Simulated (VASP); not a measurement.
A run of VASP 6.6.1 is set up as follows.

INCAR

```
PREC = Accurate
ENCUT = 520
EDIFF = 1E-6
ISMEAR = 0
SIGMA = 0.1633
LREAL = F
LASPH = T
NELM = 60
ALGO = Fast
ISIF = 2
LWAVE = F
LCHARG = F
GGA = PE
NBANDS = 30
```

Contents of KPOINTS:

```
regular mesh
0
Gamma
  8 8 8
```

File POSCAR:

```
Au3S2
1.0
    3.1363470000      1.8107680000      2.5139990000
   -3.1363470000      1.8107680000      2.5139990000
    0.0000000000     -3.6215360000      2.5139990000
Au S
3 2
Direct
    0.2500000000      0.7500000000      0.0000000000
    0.0000000000      0.2500000000      0.7500000000
    0.7500000000      0.0000000000      0.2500000000
    0.2600000000      0.2600000000      0.2600000000
    0.7400000000      0.7400000000      0.7400000000
```

Potentials or basis: VASP PAW PBE potentials, release 64 (Au, S).

Run with:

```sh
$ cat potpaw_PBE.64/Au/POTCAR potpaw_PBE.64/S/POTCAR > POTCAR
$ mpirun -np 1 vasp_std > vasp.out
```

(1) Predict the band gap on the k mesh.

(2) Estimate the pressure.

(3) Predict the largest force.

Answers

(1) none (metal or under the smearing width).

(2) 28.2 GPa.

(3) 1.718 eV/Å.

Caveat: the pressure on the cell as given is tens of GPa; forces of over 1 eV/Å show positions far from the minimum, so gaps and moduli don't describe the material at rest.

Run time: the PBE single point behind this (5 atoms in its input) took 1.8 min on one MPI rank of AMD EPYC 9R45 (Zen 5). The host was shared with other jobs, which can slow a run.
